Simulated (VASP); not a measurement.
# 1T-PtTe2 monolayer and its bilayer

What are the lattice, gap and band positions of 1T-PtTe2 monolayer, and what does a second sheet change?

Method: r2SCAN with rVV10; plane waves and PAW (Pt, Te), in the first sound run; inputs show where later runs differ, in VASP 6.6.1.

## 1. The starting structure

The cell holds 3 atoms: 1 Pt and 2 Te. Its edges and angles: a = 4.020 Å, b = 4.020 Å, c = 22.000 Å, α = 90.0°, β = 90.0°, γ = 120.0°. Vacuum lies along c.

Coordinates:

```
Pt Te
1.0
     4.02000    0.00000    0.00000
    -2.01000    3.48142    0.00000
     0.00000    0.00000   22.00000
Pt Te
1 2
Cartesian
  0.0000 0.0000 11.0000
  0.0000 2.3209 9.7000
  2.0100 1.1605 12.3000
```

## 2. Relaxing the monolayer

The sheet's cell relaxes in its plane with the atoms, while the vacuum is kept.

INCAR

```
SYSTEM = Te2Pt
PREC = Normal
ENCUT = 350
EDIFF = 1E-06
NELM = 120
ISMEAR = 0
SIGMA = 0.03
LREAL = .FALSE.
ALGO = Normal
METAGGA = R2SCAN
LUSE_VDW = .TRUE.
IVDW_NL = 2
BPARAM = 11.95
CPARAM = 0.0093
LASPH = .TRUE.
NBANDS = 17
LORBIT = 11
LWAVE = .FALSE.
LCHARG = .FALSE.
KPAR = 4
IBRION = 2
NSW = 50
ISIF = 3
EDIFFG = -0.015
POTIM = 0.4
IDIPOL = 3
LDIPOL = .TRUE.
DIPOL = 0.5 0.5 0.5
LATTICE_CONSTRAINTS = .TRUE. .TRUE. .FALSE.
```

POSCAR

```
Te2Pt
1.0
    4.0200000000      0.0000000000      0.0000000000
   -2.0100000000      3.4814221232      0.0000000000
    0.0000000000      0.0000000000     22.0000000000
Pt Te
1 2
Direct
    0.0000000000      0.0000000000      0.5000000000
    0.3333333333      0.6666666667      0.4409090909
    0.6666666667      0.3333333333      0.5590909091
```

KPOINTS

```
Automatic mesh
0
Gamma
9 9 1
0 0 0
```

Potentials, in the order of the species: Pt and Te (PBE family, release 64).

Command:

```console
> mpirun -np 4 vasp_std
```

Log:

```text
[banner, memory and clock lines left out]
running    4 mpi-ranks, on    1 nodes
 distrk:  each k-point on    1 cores,    4 groups
 distr:  one band on    1 cores,    1 groups

 POSCAR found type information on POSCAR PtTe
 POSCAR found :  2 types and       3 ions
|                                                                             |
|               ----> ADVICE to this user running VASP <----                  |
|                                                                             |
|     You have switched on vdW-DFT.                                           |
|     This routine was written and supplied by Jiri Klimes. We recommend      |
|     that you carefully read and cite the following publications:            |
|       J. Klimes, D.R. Bowler, A. Michelides                                 |
|          J. Phys.: Cond Matt. 22 022201 (2010)                              |
|       J. Klimes, D.R. Bowler, A. Michelides                                 |
|          Phys. Rev. B. 83, 195131 (2011)                                    |
|     and references therein.                                                 |
|                                                                             |

|                                                                             |
|               ----> ADVICE to this user running VASP <----                  |
|                                                                             |
|     You enforced a specific xc type in the INCAR file but a different       |
|     [... a line on the potential file left out ...]
|     I HOPE YOU KNOW WHAT YOU ARE DOING!                                     |
|                                                                             |

 LDA part: xc-table for (None), standard interpolation
 POSCAR, INCAR and KPOINTS ok, starting setup
 FFT: planning ... GRIDC
 FFT: planning ... GRID_SOFT
 FFT: planning ... GRID
 WAVECAR not read
 entering main loop
       N       E                     dE             d eps       ncg     rms          rms(c)
Total rVV10 correction in eV:      0.7700180    30.9244805
Total rVV10 correction in eV:      0.7700180    30.9244805
Total rVV10 correction in eV:      0.7700180    30.9244805
Total rVV10 correction in eV:      0.7700180    30.9244805
DAV:   1     0.457958914201E+02    0.45796E+02   -0.57309E+03   408   0.678E+02
DAV:   2    -0.942764074194E+02   -0.14007E+03   -0.13394E+03   619   0.144E+02
DAV:   3    -0.107764833163E+03   -0.13488E+02   -0.13382E+02   487   0.549E+01
DAV:   4    -0.107992049083E+03   -0.22722E+00   -0.22701E+00   609   0.826E+00
DAV:   5    -0.107995974062E+03   -0.39250E-02   -0.39248E-02   615   0.999E-01    0.126E+01
Total rVV10 correction in eV:      0.7654446    30.9273648
Total rVV10 correction in eV:      0.7654446    30.9273648
Total rVV10 correction in eV:      0.7654446    30.9273648
Total rVV10 correction in eV:      0.7654446    30.9273648
DAV:   6    -0.102852933923E+03    0.51430E+01   -0.51180E+00   503   0.198E+01    0.859E+00
Total rVV10 correction in eV:      0.7671479    30.9263237
Total rVV10 correction in eV:      0.7671479    30.9263237
Total rVV10 correction in eV:      0.7671479    30.9263237
Total rVV10 correction in eV:      0.7671479    30.9263237
DAV:   7    -0.102717974678E+03    0.13496E+00   -0.12879E+00   520   0.110E+01    0.384E+00
Total rVV10 correction in eV:      0.7686435    30.9257863
Total rVV10 correction in eV:      0.7686435    30.9257863
Total rVV10 correction in eV:      0.7686435    30.9257863
Total rVV10 correction in eV:      0.7686435    30.9257863
DAV:   8    -0.102706856165E+03    0.11119E-01   -0.89022E-02   513   0.237E+00    0.119E+00
Total rVV10 correction in eV:      0.7698044    30.9253421
Total rVV10 correction in eV:      0.7698044    30.9253421
Total rVV10 correction in eV:      0.7698044    30.9253421
Total rVV10 correction in eV:      0.7698044    30.9253421
DAV:   9    -0.102692191868E+03    0.14664E-01   -0.76117E-02   481   0.246E+00    0.272E-01
Total rVV10 correction in eV:      0.7708043    30.9252268
Total rVV10 correction in eV:      0.7708043    30.9252268
Total rVV10 correction in eV:      0.7708043    30.9252268
Total rVV10 correction in eV:      0.7708043    30.9252268
DAV:  10    -0.102694331578E+03   -0.21397E-02   -0.75144E-03   482   0.523E-01    0.349E-01
Total rVV10 correction in eV:      0.7711564    30.9251348
Total rVV10 correction in eV:      0.7711564    30.9251348
Total rVV10 correction in eV:      0.7711564    30.9251348
Total rVV10 correction in eV:      0.7711564    30.9251348
DAV:  11    -0.102694569677E+03   -0.23810E-03   -0.18694E-04   588   0.895E-02    0.145E-01
Total rVV10 correction in eV:      0.7715009    30.9250459
Total rVV10 correction in eV:      0.7715009    30.9250459
Total rVV10 correction in eV:      0.7715009    30.9250459
Total rVV10 correction in eV:      0.7715009    30.9250459
DAV:  12    -0.102694526320E+03    0.43357E-04   -0.81967E-04   470   0.246E-01    0.399E-02
Total rVV10 correction in eV:      0.7716448    30.9249967
Total rVV10 correction in eV:      0.7716448    30.9249967
Total rVV10 correction in eV:      0.7716448    30.9249967
Total rVV10 correction in eV:      0.7716448    30.9249967
DAV:  13    -0.102694573232E+03   -0.46912E-04   -0.57176E-05   450   0.577E-02    0.344E-02
Total rVV10 correction in eV:      0.7718031    30.9248996
Total rVV10 correction in eV:      0.7718031    30.9248996
Total rVV10 correction in eV:      0.7718031    30.9248996
Total rVV10 correction in eV:      0.7718031    30.9248996
DAV:  14    -0.102694662753E+03   -0.89521E-04   -0.23439E-05   469   0.313E-02    0.253E-02
Total rVV10 correction in eV:      0.7719991    30.9247624
Total rVV10 correction in eV:      0.7719991    30.9247624
Total rVV10 correction in eV:      0.7719991    30.9247624
Total rVV10 correction in eV:      0.7719991    30.9247624
DAV:  15    -0.102694779911E+03   -0.11716E-03   -0.26399E-05   488   0.273E-02    0.197E-02
Total rVV10 correction in eV:      0.7720615    30.9246586
Total rVV10 correction in eV:      0.7720615    30.9246586
Total rVV10 correction in eV:      0.7720615    30.9246586
Total rVV10 correction in eV:      0.7720615    30.9246586
DAV:  16    -0.102694860970E+03   -0.81059E-04   -0.12260E-05   531   0.212E-02    0.460E-03
Total rVV10 correction in eV:      0.7720873    30.9245782
Total rVV10 correction in eV:      0.7720873    30.9245782
Total rVV10 correction in eV:      0.7720873    30.9245782
Total rVV10 correction in eV:      0.7720873    30.9245782
DAV:  17    -0.102694899221E+03   -0.38251E-04   -0.64834E-06   460   0.138E-02    0.214E-03
Total rVV10 correction in eV:      0.7720797    30.9245309
[...]
DAV:   2    -0.102740689228E+03    0.15822E-01   -0.26068E-01   430   0.438E+00    0.105E+00
Total rVV10 correction in eV:      0.7769320    30.9249497
Total rVV10 correction in eV:      0.7769320    30.9249497
Total rVV10 correction in eV:      0.7769320    30.9249497
Total rVV10 correction in eV:      0.7769320    30.9249497
DAV:   3    -0.102734124704E+03    0.65645E-02   -0.20683E-02   449   0.133E+00    0.631E-01
Total rVV10 correction in eV:      0.7782006    30.9247210
Total rVV10 correction in eV:      0.7782006    30.9247210
Total rVV10 correction in eV:      0.7782006    30.9247210
Total rVV10 correction in eV:      0.7782006    30.9247210
DAV:   4    -0.102732738776E+03    0.13859E-02   -0.52991E-03   423   0.380E-01    0.197E-01
Total rVV10 correction in eV:      0.7787684    30.9247059
Total rVV10 correction in eV:      0.7787684    30.9247059
Total rVV10 correction in eV:      0.7787684    30.9247059
Total rVV10 correction in eV:      0.7787684    30.9247059
DAV:   5    -0.102732659272E+03    0.79504E-04   -0.93769E-04   514   0.258E-01    0.118E-01
Total rVV10 correction in eV:      0.7788371    30.9246932
Total rVV10 correction in eV:      0.7788371    30.9246932
Total rVV10 correction in eV:      0.7788371    30.9246932
Total rVV10 correction in eV:      0.7788371    30.9246932
DAV:   6    -0.102732650984E+03    0.82874E-05   -0.86841E-05   469   0.850E-02    0.706E-02
Total rVV10 correction in eV:      0.7789328    30.9246633
Total rVV10 correction in eV:      0.7789328    30.9246633
Total rVV10 correction in eV:      0.7789328    30.9246633
Total rVV10 correction in eV:      0.7789328    30.9246633
DAV:   7    -0.102732681675E+03   -0.30690E-04   -0.59865E-05   426   0.496E-02    0.193E-02
Total rVV10 correction in eV:      0.7789526    30.9246513
Total rVV10 correction in eV:      0.7789526    30.9246513
Total rVV10 correction in eV:      0.7789526    30.9246513
Total rVV10 correction in eV:      0.7789526    30.9246513
DAV:   8    -0.102732686261E+03   -0.45862E-05   -0.32510E-06   474   0.118E-02    0.110E-02
Total rVV10 correction in eV:      0.7789637    30.9246273
Total rVV10 correction in eV:      0.7789637    30.9246273
Total rVV10 correction in eV:      0.7789637    30.9246273
Total rVV10 correction in eV:      0.7789637    30.9246273
DAV:   9    -0.102732698914E+03   -0.12652E-04   -0.20240E-06   372   0.102E-02    0.626E-03
Total rVV10 correction in eV:      0.7790171    30.9245864
Total rVV10 correction in eV:      0.7790171    30.9245864
Total rVV10 correction in eV:      0.7790171    30.9245864
Total rVV10 correction in eV:      0.7790171    30.9245864
DAV:  10    -0.102732717679E+03   -0.18765E-04   -0.53602E-06   483   0.145E-02    0.306E-03
Total rVV10 correction in eV:      0.7790216    30.9245709
Total rVV10 correction in eV:      0.7790216    30.9245709
Total rVV10 correction in eV:      0.7790216    30.9245709
Total rVV10 correction in eV:      0.7790216    30.9245709
DAV:  11    -0.102732725220E+03   -0.75411E-05   -0.64549E-07   420   0.646E-03    0.136E-03
Total rVV10 correction in eV:      0.7790519    30.9245206
Total rVV10 correction in eV:      0.7790519    30.9245206
Total rVV10 correction in eV:      0.7790519    30.9245206
Total rVV10 correction in eV:      0.7790519    30.9245206
DAV:  12    -0.102732741885E+03   -0.16665E-04   -0.48832E-06   431   0.111E-02    0.135E-03
Total rVV10 correction in eV:      0.7790512    30.9245091
Total rVV10 correction in eV:      0.7790512    30.9245091
Total rVV10 correction in eV:      0.7790512    30.9245091
Total rVV10 correction in eV:      0.7790512    30.9245091
DAV:  13    -0.102732744694E+03   -0.28083E-05   -0.37982E-07   460   0.464E-03    0.101E-03
Total rVV10 correction in eV:      0.7790476    30.9244916
Total rVV10 correction in eV:      0.7790476    30.9244916
Total rVV10 correction in eV:      0.7790476    30.9244916
Total rVV10 correction in eV:      0.7790476    30.9244916
DAV:  14    -0.102732748622E+03   -0.39285E-05   -0.63510E-07   412   0.566E-03    0.272E-04
Total rVV10 correction in eV:      0.7790463    30.9244890
Total rVV10 correction in eV:      0.7790463    30.9244890
Total rVV10 correction in eV:      0.7790463    30.9244890
Total rVV10 correction in eV:      0.7790463    30.9244890
DAV:  15    -0.102732748658E+03   -0.35863E-07   -0.66241E-08   438   0.233E-03
Total rVV10 correction in eV:      0.7790432    30.9244878
Total rVV10 correction in eV:      0.7790432    30.9244878
Total rVV10 correction in eV:      0.7790432    30.9244878
Total rVV10 correction in eV:      0.7790432    30.9244878
Total rVV10 correction in eV:      0.7790440    30.9244869
Total rVV10 correction in eV:      0.7790440    30.9244869
Total rVV10 correction in eV:      0.7790440    30.9244869
Total rVV10 correction in eV:      0.7790440    30.9244869
   2 F= -.10273275E+03 E0= -.10273275E+03  d E =-.378186E-01
[...]
3 F= -.10273286E+03 E0= -.10273286E+03  d E =-.379328E-01
[...]
4 F= -.10277153E+03 E0= -.10277153E+03  d E =-.386660E-01
[...]
5 F= -.10278672E+03 E0= -.10278672E+03  d E =-.538524E-01
 curvature:  -1.69 expect dE=-0.883E-04 dE for cont linesearch -0.832E-04
 ZBRENT: extrapolating
 opt :   2.0819  next Energy=  -102.786798 (dE=-0.539E-01)
 bond charge predicted
       N       E                     dE             d eps       ncg     rms          rms(c)
Total rVV10 correction in eV:      0.7639921    30.9244847
Total rVV10 correction in eV:      0.7639921    30.9244847
Total rVV10 correction in eV:      0.7639921    30.9244847
Total rVV10 correction in eV:      0.7639921    30.9244847
DAV:   1    -0.102787188611E+03   -0.47404E-03   -0.16896E-02   410   0.930E-01    0.134E-01
Total rVV10 correction in eV:      0.7637036    30.9244942
Total rVV10 correction in eV:      0.7637036    30.9244942
Total rVV10 correction in eV:      0.7637036    30.9244942
Total rVV10 correction in eV:      0.7637036    30.9244942
DAV:   2    -0.102786857858E+03    0.33075E-03   -0.20138E-03   410   0.424E-01    0.741E-02
Total rVV10 correction in eV:      0.7636089    30.9244929
Total rVV10 correction in eV:      0.7636089    30.9244929
Total rVV10 correction in eV:      0.7636089    30.9244929
Total rVV10 correction in eV:      0.7636089    30.9244929
DAV:   3    -0.102786807289E+03    0.50570E-04   -0.15735E-04   411   0.115E-01    0.291E-02
Total rVV10 correction in eV:      0.7635057    30.9244935
Total rVV10 correction in eV:      0.7635057    30.9244935
Total rVV10 correction in eV:      0.7635057    30.9244935
Total rVV10 correction in eV:      0.7635057    30.9244935
DAV:   4    -0.102786794820E+03    0.12469E-04   -0.45509E-05   434   0.347E-02    0.150E-02
Total rVV10 correction in eV:      0.7634535    30.9244910
Total rVV10 correction in eV:      0.7634535    30.9244910
Total rVV10 correction in eV:      0.7634535    30.9244910
Total rVV10 correction in eV:      0.7634535    30.9244910
DAV:   5    -0.102786793521E+03    0.12983E-05   -0.93599E-06   432   0.240E-02    0.115E-02
Total rVV10 correction in eV:      0.7634318    30.9244904
Total rVV10 correction in eV:      0.7634318    30.9244904
Total rVV10 correction in eV:      0.7634318    30.9244904
Total rVV10 correction in eV:      0.7634318    30.9244904
DAV:   6    -0.102786794370E+03   -0.84899E-06   -0.16578E-06   312   0.992E-03
Total rVV10 correction in eV:      0.7634068    30.9244851
Total rVV10 correction in eV:      0.7634068    30.9244851
Total rVV10 correction in eV:      0.7634068    30.9244851
Total rVV10 correction in eV:      0.7634068    30.9244851
Total rVV10 correction in eV:      0.7634111    30.9244902
Total rVV10 correction in eV:      0.7634111    30.9244902
Total rVV10 correction in eV:      0.7634111    30.9244902
Total rVV10 correction in eV:      0.7634111    30.9244902
   6 F= -.10278679E+03 E0= -.10278679E+03  d E =-.539316E-01
 curvature:  -1.68 expect dE=-0.746E-04 dE for cont linesearch -0.105E-05
 trial: gam= 0.01623 g(F)=  0.154E-04 g(S)=  0.291E-04 ort = 0.229E-03 (trialstep = 0.120E+01)
 search vector abs. value=  0.738E-04
 reached required accuracy - stopping structural energy minimisation
```

Elapsed: 4 min, on 4 MPI ranks of AMD EPYC 9R45, shared host; peak memory 1.3 GiB.

The logs omit lines about the potential files and the build; timing stands in the text.

(Part 1 of 9 ends here.)

[Lines on the potential files, build, host, timing and source positions are cut from VASP's logs without a mark.]

[Logs are printed without paths, hosts, clocks, repeated set-up lines and the standing remarks that a program may print on its own settings, such as how far it seeks lower states.]

[Hosts, paths, dates, database ids (printed as entryN), source tags and the programs' standing remarks are cut or masked in the printed files.]

[Runs that stopped without an error message from VASP are left out.]

[In band tables of VASP the shares of atoms and orbitals are scaled to a sum of 1 inside the atoms' spheres.]
